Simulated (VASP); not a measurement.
A run of VASP 6.6.1:

Contents of INCAR:

```
ALGO = Fast
DIPOL = 0.5 0.5 0.499
EDIFF = 1E-6
EDIFFG = -0.01
ENCUT = 520
GGA = PE
IBRION = 2
IDIPOL = 3
ISIF = 2
ISMEAR = 0
IVDW = 12
LASPH = T
LCHARG = F
LDIPOL = T
LREAL = F
LWAVE = F
NELM = 100
NSW = 60
PREC = Accurate
SIGMA = 0.02
```

KPOINTS

```
k-points
0
Gamma
  9 9 1
```

POSCAR

```
SiGeH2
1.0
    4.0274492430      0.0000000000      0.0000000000
   -2.0137246215      3.4194836832      0.0000000000
    0.0000000000      0.0000000000     32.0000000000
Si Ge H
1 1 2
Direct
    0.3333333333      0.6666666667      0.5110998062
    0.6666666667      0.3333333333      0.4882452125
    0.3333333333      0.6666666667      0.5579823057
    0.6666666667      0.3333333333      0.4398601756
```

Potentials or basis: VASP PAW PBE potentials, release 64 (Si, Ge_d, H).

Launch:

```sh
$ cat potpaw_PBE.64/Si/POTCAR potpaw_PBE.64/Ge_d/POTCAR potpaw_PBE.64/H/POTCAR > POTCAR
$ mpirun -np 1 vasp_std > vasp.out
```

Hardware: 1 thread of Intel(R) Xeon(R) 6975P-C (Granite Rapids) (shared host).

Question: Estimate the wall time of this run.

Answer: It took 5.8 min on 1 thread of Intel(R) Xeon(R) 6975P-C (Granite Rapids), with other jobs on the host, peak memory 0.67 GiB. Counts: scf iterations 54, k points 25, ion steps 7.
